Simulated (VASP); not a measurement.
Computed with AM05 GGA, VASP's PBE PAW potentials (set 64) (plane waves; VASP).

Input for VASP

POSCAR:
```
Sb
1
    3.9096655872    -2.1655361611    -0.0221982056
    3.9096655872     2.1655361611    -0.0221982056
    2.7304060424     0.0000000000     3.5384185628
Sb
2
Direct
  0.2349824130   0.2349824130   0.2349824130
  0.7650175870   0.7650175870   0.7650175870
```

### KPOINTS
```
k-points along high-symmetry lines
12
Line-mode
Reciprocal
  0.000000   0.000000   0.000000 ! GAMMA
 -0.500000  -0.500000  -0.500000 ! T

 -0.500000  -0.500000  -0.500000 ! T
 -0.239794  -0.760206  -0.500000 ! H_2

  0.239793  -0.500000  -0.239793 ! H_0
 -0.000000  -0.500000  -0.000000 ! L

 -0.000000  -0.500000  -0.000000 ! L
  0.000000   0.000000   0.000000 ! GAMMA

  0.000000   0.000000   0.000000 ! GAMMA
  0.369897  -0.369897   0.000000 ! S_0

 -0.000000  -0.630103  -0.369897 ! S_2
  0.000000  -0.500000  -0.500000 ! F

  0.000000  -0.500000  -0.500000 ! F
  0.000000   0.000000   0.000000 ! GAMMA
```

**INCAR**
```
ALGO=Normal
EDIFF=1E-7
ENCUT=520
GGA=AM
ICHARG=11
ISMEAR=0
LASPH=.TRUE.
LCHARG=.FALSE.
LMAXMIX=4
LORBIT=11
LREAL=.FALSE.
LWAVE=.FALSE.
NELM=100
PREC=Accurate
SIGMA=0.05
SYSTEM=Sb
```

POTCAR, in this order: Sb (PBE.64 set). Program: vasp_std. Read from the step before: CHGCAR.

Output of the run:

### OUTCAR
```
 ion  position               nearest neighbor table
   1  0.235  0.235  0.235-   2 2.93   2 2.93   2 2.93   2 3.32   2 3.32   2 3.32
   2  0.765  0.765  0.765-   1 2.93   1 2.93   1 2.93   1 3.32   1 3.32   1 3.32
  LATTYP: Found a trigonal (rhomboedric) cell.
 ALAT       =     4.4693986876
 COS(alpha) =     0.5304705938
 Subroutine PRICEL returns:
 Original cell was already a primitive cell.
 Subroutine GETGRP returns: Found 12 space group operations
The static configuration has the point symmetry D_3d.
The dynamic configuration has the point symmetry D_3d.
 Subroutine INISYM returns: Found 12 space group operations
   k-points           NKPTS =     84   k-points in BZ     NKDIM =     84   number of bands    NBANDS=      9
   number of dos      NEDOS =    301   number of ions     NIONS =      2
   total plane-waves  NPLWV =  46656
   dimension x,y,z NGX =    36 NGY =   36 NGZ =   36
   dimension x,y,z NGXF=    72 NGYF=   72 NGZF=   72
   ions per type =               2
   PREC   = accura    normal or accurate (medium, high low for compatibility)
   ISTART =      0    job   : 0-new  1-cont  2-samecut
   ICHARG =     11    charge: 1-file 2-atom 10-const
   ISPIN  =      1    spin polarized calculation?
   LNONCOLLINEAR =      F non collinear calculations
   LSORBIT =      F    spin-orbit coupling
   INIWAV =      1    electr: 0-lowe 1-rand  2-diag
   ENCUT  =  520.0 eV  38.22 Ry    6.18 a.u.   8.31  8.31  8.31*2*pi/ulx,y,z
   NELM   =    100;   NELMIN=  2; NELMDL= -5     # of ELM steps
   EDIFF  = 0.1E-06   stopping-criterion for ELM
   LREAL  =      F    real-space projection
   NLSPLINE    = F    spline interpolate recip. space projectors
   LMAXMIX     =    4 max onsite mixed and CHGCAR
   VOSKOWN=      0    Vosko Wilk Nusair interpolation
   EDIFFG = 0.1E-05   stopping-criterion for IOM
   NSW    =      0    number of steps for IOM
   NBLOCK =      1;   KBLOCK =      1    inner block; outer block
   IBRION =     -1    ionic relax: 0-MD 1-quasi-New 2-CG
   NFREE  =      0    steps in history (QN), initial steepest desc. (CG)
   ISIF   =      2    stress and relaxation
   ISYM   =      2    0-nonsym 1-usesym 2-fastsym
   TEIN   =    0.0    initial temperature
   TEBEG  =    0.0;   TEEND  =   0.0 temperature during run
   SMASS  =  -3.00    Nose mass-parameter (am)
   PSTRESS=    0.0 pullay stress
   NELECT =      10.0000    total number of electrons
   EFERMI =   0.00;   METHOD = LEGACY
   ISMEAR =     0;   SIGMA  =   0.05  broadening in eV -4-tet -1-fermi 0-gaus
   IALGO  =     38    algorithm
   LDIAG  =      T    sub-space diagonalisation (order eigenvalues)
   IMIX   =      4    mixing-type and parameters
     AMIX     =   0.40;   BMIX     =  1.00
     AMIX_MAG =   1.60;   BMIX_MAG =  1.00
     AMIN     =   0.10
   GGA     = AM    functional components
   VOSKOWN =     0    Vosko Wilk Nusair interpolation
   LHFCALC =     F    Hartree Fock is set to
   LHFONE  =     F    Hartree Fock one center treatment
   AEXX    =    0.0000 exact exchange contribution
   IVDW    =     0    specifies the selected vdW correction
   LEPSILON=     F    determine dielectric tensor
   LRPA    =     F    only Hartree local field effects (RPA)
  energy-cutoff  :      520.00
  volume of cell :       60.18
      direct lattice vectors                 reciprocal lattice vectors
     3.909665587 -2.165536161 -0.022198206     0.127330312 -0.230889703 -0.098253908
     3.909665587  2.165536161 -0.022198206     0.127330312  0.230889703 -0.098253908
     2.730406042  0.000000000  3.538418563     0.001597609  0.000000000  0.281379340
 k-point     1 :   0.0000 0.0000 0.0000  plane waves:    1621
 k-point     2 :  -0.0455-0.0455-0.0455  plane waves:    1606
 k-point     3 :  -0.0909-0.0909-0.0909  plane waves:    1597
 k-point     4 :  -0.1364-0.1364-0.1364  plane waves:    1595
 k-point     5 :  -0.1818-0.1818-0.1818  plane waves:    1592
 k-point     6 :  -0.2273-0.2273-0.2273  plane waves:    1586
 k-point     7 :  -0.2727-0.2727-0.2727  plane waves:    1577
 k-point     8 :  -0.3182-0.3182-0.3182  plane waves:    1592
 k-point     9 :  -0.3636-0.3636-0.3636  plane waves:    1604
...
```

**OSZICAR**
```
       N       E                     dE             d eps       ncg     rms          rms(c)
DAV:   1     0.419007409303E+02    0.41901E+02   -0.36575E+03  1512   0.858E+02
DAV:   2    -0.440439773297E+01   -0.46305E+02   -0.45063E+02  2139   0.123E+02
DAV:   3    -0.638191456690E+01   -0.19775E+01   -0.19044E+01  1984   0.300E+01
DAV:   4    -0.640547818770E+01   -0.23564E-01   -0.23517E-01  1922   0.322E+00
DAV:   5    -0.640560858235E+01   -0.13039E-03   -0.13038E-03  1797   0.274E-01
DAV:   6    -0.640561003578E+01   -0.14534E-05   -0.14529E-05  1930   0.264E-02
DAV:   7    -0.640561006493E+01   -0.29152E-07   -0.29839E-07  1831   0.299E-03
   1 F= -.64056101E+01 E0= -.64050856E+01  d E =-.104900E-02
```

**OUTCAR**
```
 val. band max:        6.9300243985   @ k =  -0.4527  -0.5473  -0.5000

 cond. band min:       6.9992774563   @ k =   0.0000  -0.5000   0.0000



 k-point     1 :       0.0000    0.0000    0.0000
  band No.  band energies     occupation
      1      -5.5012      2.00000
      2       2.4342      2.00000
      3       5.2557      2.00000
      4       5.3910      2.00000
      5       5.3910      2.00000
      6       9.4315      0.00000
      7       9.9769      0.00000
      8       9.9769      0.00000
      9      12.1832      0.00000

 k-point     2 :      -0.0455   -0.0455   -0.0455
  band No.  band energies     occupation
      1      -5.4815      2.00000
      2       2.3083      2.00000
      3       5.3428      2.00000
      4       5.3951      2.00000
      5       5.3951      2.00000
      6       9.4102      0.00000
      7       9.8980      0.00000
      8       9.8980      0.00000
      9      12.2075      0.00000

 k-point     3 :      -0.0909   -0.0909   -0.0909
  band No.  band energies     occupation
      1      -5.4226      2.00000
      2       1.9770      2.00000
      3       5.4078      2.00000
      4       5.4078      2.00000
      5       5.5567      2.00000
      6       9.3488      0.00000
      7       9.6818      0.00000
      8       9.6818      0.00000
      9      12.1030      0.00000

 k-point     4 :      -0.1364   -0.1364   -0.1364
  band No.  band energies     occupation
      1      -5.3252      2.00000
      2       1.5240      2.00000
      3       5.4304      2.00000
      4       5.4304      2.00000
      5       5.8132      2.00000
      6       9.2515      0.00000
      7       9.3743      0.00000
      8       9.3743      0.00000
      9      11.9661      0.00000

 k-point     5 :      -0.1818   -0.1818   -0.1818
  band No.  band energies     occupation
      1      -5.1902      2.00000
      2       1.0112      2.00000
      3       5.4644      2.00000
      4       5.4644      2.00000
...
```

The density is held fixed in this step, so its total energy and stress have no physical meaning. Unless said otherwise, spin-orbit coupling is left out, though it shifts the bands of the heavy elements here.

The compound is Sb in the a7 structure. It was relaxed first. The band edges in the log are taken only along the lines of the k-path, so the small gap between them is no proof of a gap in the whole zone: antimony is a semimetal, with hole pockets off these lines.
